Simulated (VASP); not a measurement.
Method: optB88-vdW, VASP's PBE PAW potentials (set 64) (plane waves; VASP).

VASP ran on this input.

**INCAR**
```
! general
SYSTEM   = HfS2
PREC     = Accurate
ENCUT    = 520
LREAL    = .False.
LASPH    = .True.

! electronic loop
EDIFF    = 1E-7
NELM     = 100
ALGO     = Normal
LMAXMIX  = 6

! smearing
ISMEAR   = -5

! functional
GGA      = BO
LUSE_VDW = .True.
AGGAC    = 0.0
PARAM1   = 0.1833333333
PARAM2   = 0.22

! ions
ISIF     = 2

! output
LWAVE    = .False.
LCHARG   = .True.
LORBIT   = 11
NEDOS    = 601

! other
LEFG     = .True.
```

**KPOINTS**
```
kpoints
0
gamma
  8 8 4
```

### POSCAR
```
HfS2
1
    1.8191567187    -3.1508716467    -0.0000000000
    1.8191567187     3.1508716467     0.0000000000
    0.0000000000     0.0000000000     5.8555912403
Hf S
1 2
Direct
  0.0000000000   0.0000000000   0.0000000000
  0.3333330000   0.6666670000   0.2472756411
  0.6666670000   0.3333330000   0.7527243589
```

POTCAR, in this order: Hf_pv S (PBE.64 set). Program: vasp_std.

Problem. What will the output report for the number of irreducible k-points (NKPTS), largest plane-wave count, number of space-group operations, FFT grid (NGX, NGY, NGZ)?

Solution. 
```yaml
number of irreducible k-points (NKPTS): 35
largest_plane_wave_count: 1822
number_of_space_group_operations: 12
FFT grid (NGX, NGY, NGZ): 28 × 28 × 48
```

The compound is HfS2 in the 1T layered structure. It was relaxed first.
